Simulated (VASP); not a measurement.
The input files of a VASP run:

### INCAR
```
SYSTEM = HfB2
PREC = Accurate
ENCUT = 520
EDIFF = 1E-6
NELM = 100
ALGO = Normal
LREAL = .FALSE.
LASPH = .TRUE.
ISMEAR = 1
SIGMA = 0.1
GGA = PE
LMAXMIX = 6
LWAVE = .FALSE.
LCHARG = .FALSE.
ISIF = 2
```

**KPOINTS**
```
Automatic mesh
0
Gamma
9 9 7
0 0 0
```

### POSCAR
```
HfB2
1
    1.5699808055    -2.7192682161     0.0000000000
    1.5700164381     2.7193631896     0.0000000000
    0.0000000000     0.0000000000     3.4800159889
Hf B
1 2
Direct
  0.0000000000   0.0000000000   0.0000000000
  0.3333330000   0.6666670000   0.5000000000
  0.6666670000   0.3333330000   0.5000000000
```

POTCAR, in this order: Hf_pv B (PBE.64 set). Program: vasp_std.

### Question
One choice in this input is risky. Which, and does it do harm here?

### Answer
The risk: the lattice vectors carry noise larger than the default SYMPREC. Here it harms the cost, not the result: VASP finds only 4 symmetry operations instead of 24, and so computes 164 k-points instead of 48. The run (PBE GGA, plane waves, VASP's PBE PAW potentials (set 64)) still converges to practically the same energy and pressure as with the clean hexagonal cell.
OSZICAR:
```
       N       E                     dE             d eps       ncg     rms          rms(c)
DAV:   1     0.278883555265E+02    0.27888E+02   -0.83978E+03  3936   0.126E+03
DAV:   2    -0.270370445303E+02   -0.54925E+02   -0.51504E+02  4844   0.240E+02
DAV:   3    -0.287573810485E+02   -0.17203E+01   -0.16917E+01  5156   0.322E+01
DAV:   4    -0.287714457396E+02   -0.14065E-01   -0.14036E-01  4784   0.316E+00
DAV:   5    -0.287716020900E+02   -0.15635E-03   -0.15632E-03  5172   0.264E-01    0.525E+01
DAV:   6    -0.264945152470E+02    0.22771E+01   -0.53211E+00  4768   0.151E+01    0.385E+01
DAV:   7    -0.264517594456E+02    0.42756E-01   -0.15612E+00  4976   0.864E+00    0.120E+01
DAV:   8    -0.263921934142E+02    0.59566E-01   -0.41645E-01  4716   0.453E+00    0.184E+00
DAV:   9    -0.263881796436E+02    0.40138E-02   -0.28821E-02  4664   0.133E+00    0.266E-01
DAV:  10    -0.263881454705E+02    0.34173E-04   -0.75359E-04  4876   0.239E-01    0.350E-01
DAV:  11    -0.263881427680E+02    0.27025E-05   -0.13148E-04  4888   0.894E-02    0.180E-01
DAV:  12    -0.263881379919E+02    0.47760E-05   -0.13048E-05  4744   0.312E-02    0.205E-02
DAV:  13    -0.263881381876E+02   -0.19569E-06   -0.47392E-07  2660   0.700E-03
   1 F= -.26388138E+02 E0= -.26388142E+02  d E =0.129016E-04
```

The compound is HfB2 in the AlB2 type structure. The cell was not relaxed at this level.
